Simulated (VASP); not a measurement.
Input of a VASP 6.6.1 run:

File POSCAR:

```
LaP
1.0
    0.0000000000      3.2948523260      3.3548111613
    3.2948523260      0.0000000000      3.3548111613
    3.2948523260      3.2948523260      0.0000000000
La P
1 1
Direct
    0.0000000000      0.0000000000      0.0000000000
    0.2500000000      0.2500000000      0.2500000000
```

File INCAR.step1:

```
PREC = Accurate
ENCUT = 520
EDIFF = 1E-5
ISMEAR = 0
SIGMA = 0.01
LREAL = False
LASPH = True
NELM = 100
ALGO = Normal
ISIF = 2
LWAVE = True
LCHARG = False
GGA = PE
NBANDS = 15
```

File INCAR.step2:

```
PREC = Accurate
ENCUT = 520
EDIFF = 1E-6
ISMEAR = 0
SIGMA = 0.01
LREAL = False
LASPH = True
NELM = 100
ALGO = Normal
ISIF = 2
LWAVE = False
LCHARG = False
GGA = PE
LHFCALC = True
HFSCREEN = 0.2079
PRECFOCK = Normal
ISTART = 1
NBANDS = 15
```

Contents of KPOINTS:

```
Automatic mesh
0
Gamma
  4 4 4
```

Potentials or basis: VASP PAW PBE potentials, release 64 (La, P).

Launch:

```bash
$ cat potpaw_PBE.64/La/POTCAR potpaw_PBE.64/P/POTCAR > POTCAR
$ cp INCAR.step1 INCAR
$ mpirun -np 1 vasp_std > vasp.out
$ cp INCAR.step2 INCAR
$ mpirun -np 1 vasp_std > vasp.out
```

**Question.** Predict the band gap on the k mesh.

**Answer.** 2.08 eV, direct.

**Question.** Estimate the pressure.

**Answer.** -0.3 GPa.

Stress tensor (GPa, compression positive):
```
-0.29  0.00  0.00
 0.00 -0.29  0.00
 0.00  0.00 -0.44
```

Caveat: the PAW data sets were made with another functional, which shifts forces and pressure a little; spin-orbit coupling is left out, which moves the levels of the heavy elements. A k mesh can miss the band edges.

The HSE06 single point behind this (2 atoms in its input) took 8.2 min (wall time) on one MPI rank of Intel Xeon 6975P-C (Granite Rapids). The host was shared with other jobs, which can slow a run.
